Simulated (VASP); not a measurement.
Calculation: r2SCAN meta-GGA with spin-orbit coupling, VASP's PBE PAW potentials (set 64) (plane waves; VASP 6.6.1).

VASP input:

File KPOINTS:
```
Automatic
0
gamma
  8 8 6
0 0 0
```

### POSCAR
```
Te2Au
1
    2.1008538403     3.6181340542    -0.0075460316
    2.1008538403    -3.6181340542     0.0075460316
    0.0000000000     0.0093430652    -5.1885757201
Te Au
2 1
Direct
  0.3213081083   0.6786918917   0.7104659670
  0.6786918917   0.3213081083   0.2895340330
  0.0000000000   0.0000000000   0.0000000000
```

**INCAR**
```
! general
SYSTEM    =Te2Au
PREC      =Accurate
ENCUT     =400
LREAL     =F
LASPH     =T

! electronic loop
EDIFF     =1E-6
NELM      =100
ALGO      =Normal
LMAXMIX   =6
LMIXTAU   =T

! smearing
ISMEAR    =0
SIGMA     =0.05

! functional
METAGGA   =R2SCAN
GGA_COMPAT=F

! spin
MAGMOM    =9*0
LSORBIT   =T

! output
LWAVE     =F
LCHARG    =F
```

**KPOINTS_OPT**
```
k-points along high-symmetry lines
5
Line-mode
Reciprocal
  0.000000   0.000000   0.000000 ! GAMMA
  0.343948   0.343948   0.000000 ! C

 -0.343948   0.656052   0.000000 ! C_2
 -0.500000   0.500000   0.000000 ! Y_2

 -0.500000   0.500000   0.000000 ! Y_2
  0.000000   0.000000   0.000000 ! GAMMA

  0.000000   0.000000   0.000000 ! GAMMA
 -0.500000   0.500000   0.500000 ! M_2

 -0.500000   0.500000   0.500000 ! M_2
 -0.343855   0.656145   0.500000 ! D

  0.343855   0.343855   0.500000 ! D_2
  0.000000   0.000000   0.500000 ! A

  0.000000   0.000000   0.500000 ! A
  0.000000   0.000000   0.000000 ! GAMMA

  0.000000   0.500000   0.500000 ! L_2
  0.000000   0.000000   0.000000 ! GAMMA

  0.000000   0.000000   0.000000 ! GAMMA
  0.000000   0.500000   0.000000 ! V_2
```

POTCAR, in this order: Te Au (PBE.64 set). Program: vasp_ncl.

The resulting files:

OSZICAR:
```
       N       E                     dE             d eps       ncg     rms          rms(c)
DAV:   1     0.126893947618E+02    0.12689E+02   -0.85328E+03  6864   0.109E+03
DAV:   2    -0.102400267262E+03   -0.11509E+03   -0.10991E+03  8308   0.218E+02
DAV:   3    -0.108376670035E+03   -0.59764E+01   -0.58053E+01  8198   0.489E+01
DAV:   4    -0.108474922573E+03   -0.98253E-01   -0.98067E-01  7774   0.703E+00
DAV:   5    -0.108476906185E+03   -0.19836E-02   -0.19835E-02  7930   0.102E+00    0.128E+01
DAV:   6    -0.102880666554E+03    0.55962E+01   -0.68503E+00  6954   0.313E+01    0.119E+01
DAV:   7    -0.101958319445E+03    0.92235E+00   -0.66247E-01  6888   0.961E+00    0.633E+00
DAV:   8    -0.102078327119E+03   -0.12001E+00   -0.32418E-01  7062   0.546E+00    0.253E+00
DAV:   9    -0.102070794937E+03    0.75322E-02   -0.72769E-02  7074   0.249E+00    0.678E-01
DAV:  10    -0.102084655478E+03   -0.13861E-01   -0.10633E-02  7032   0.104E+00    0.316E-01
DAV:  11    -0.102089487346E+03   -0.48319E-02   -0.63075E-03  7252   0.618E-01    0.969E-02
DAV:  12    -0.102088314571E+03    0.11728E-02   -0.24136E-03  7002   0.427E-01    0.894E-02
DAV:  13    -0.102089621242E+03   -0.13067E-02   -0.91440E-04  6936   0.248E-01    0.464E-02
DAV:  14    -0.102089622955E+03   -0.17124E-05   -0.34019E-05  7764   0.559E-02    0.266E-02
DAV:  15    -0.102089626318E+03   -0.33630E-05   -0.92902E-06  7056   0.270E-02    0.681E-03
DAV:  16    -0.102089627113E+03   -0.79475E-06   -0.12291E-06  4996   0.889E-03
   1 F= -.10208963E+03 E0= -.10208888E+03  d E =-.148470E-02  mag=    -0.0000     0.0000    -0.0000
       N       E                     dE             ncg
```

**OUTCAR**
```
------------------------ aborting loop because EDIFF is reached ----------------------------------------
  FORCE on cell =-STRESS in cart. coord.  units (eV):
  Direction    XX          YY          ZZ          XY          YZ          ZX
  --------------------------------------------------------------------------------------
  Total        0.0522037      0.0101450      0.0513734      0.0000000     -0.0084819      0.0000000
  in kB        1.0603639      0.2060659      1.0434984      0.0000000     -0.1722845      0.0000000
  external PRESSURE =       0.7699761 kB  Pullay stress =       0.0000000 kB
  volume of cell :       78.88
      direct lattice vectors                 reciprocal lattice vectors
     2.100853840  3.618134054 -0.007546032     0.237998470  0.138193298  0.000248845
     2.100853840 -3.618134054  0.007546032     0.237998470 -0.138193298 -0.000248845
     0.000000000  0.009343065 -5.188575720     0.000000000 -0.000401964 -0.192731842
 POSITION                                       TOTAL-FORCE (eV/Angst)
 -----------------------------------------------------------------------------------
      2.10085     -1.28642     -3.68361         0.000000     -0.003009     -0.054891
      2.10085      1.29577     -1.50497         0.000000      0.003009      0.054891
      0.00000      0.00000      0.00000         0.000000     -0.000000      0.000000
 -----------------------------------------------------------------------------------
    total drift:                               -0.000000      0.000000     -0.000000
  FREE ENERGIE OF THE ION-ELECTRON SYSTEM (eV)
  ---------------------------------------------------
  free  energy   TOTEN  =      -102.0896271126 eV

  energy  without entropy=     -102.0881424116  energy(sigma->0) =     -102.08888476

 Ion:    1  E_soc:     -0.2135743

 Ion:    2  E_soc:     -0.2135743

 Ion:    3  E_soc:     -0.5530918
```
(Selected blocks of OUTCAR.)

**OUTCAR**
```
 val. band max:        7.4738143241   @ k =  -0.3750   0.2500   0.5000

 cond. band min:       7.5023444144   @ k =  -0.0000   0.0000   0.1667


 Fermi energy:         7.4778925692

 k-point     1 :       0.0000    0.0000    0.0000
  band No.  band energies     occupation
      1      -6.5159      1.00000
      2      -6.5159      1.00000
      3      -2.9938      1.00000
      4      -2.9938      1.00000
      5       0.6881      1.00000
      6       0.6881      1.00000
      7       1.0635      1.00000
      8       1.0635      1.00000
      9       1.4736      1.00000
     10       1.4736      1.00000
     11       2.6084      1.00000
     12       2.6084      1.00000
     13       2.9546      1.00000
     14       2.9546      1.00000
     15       3.8321      1.00000
     16       3.8321      1.00000
     17       6.3424      1.00000
     18       6.3424      1.00000
     19       6.7428      1.00000
     20       6.7428      1.00000
     21       7.3958      0.98989
     22       7.3958      0.98989
     23       7.4482      0.79958
     24       7.4482      0.79958
     25       8.6871      0.00000
     26       8.6871      0.00000
     27      10.7069      0.00000
     28      10.7069      0.00000
     29      10.9740      0.00000
     30      10.9740      0.00000

 k-point     2 :       0.1250   -0.0000    0.0000
  band No.  band energies     occupation
      1      -6.3659      1.00000
      2      -6.3659      1.00000
      3      -3.1056      1.00000
      4      -3.1056      1.00000
      5       0.8221      1.00000
      6       0.8221      1.00000
      7       1.1625      1.00000
      8       1.1625      1.00000
      9       1.5956      1.00000
     10       1.5956      1.00000
     11       2.5900      1.00000
     12       2.5900      1.00000
     13       2.9498      1.00000
     14       2.9498      1.00000
     15       3.7459      1.00000
     16       3.7459      1.00000
     17       5.3092      1.00000
     18       5.3092      1.00000
...
```

The compound is Te2Au in the sg12 structure. It was relaxed first.
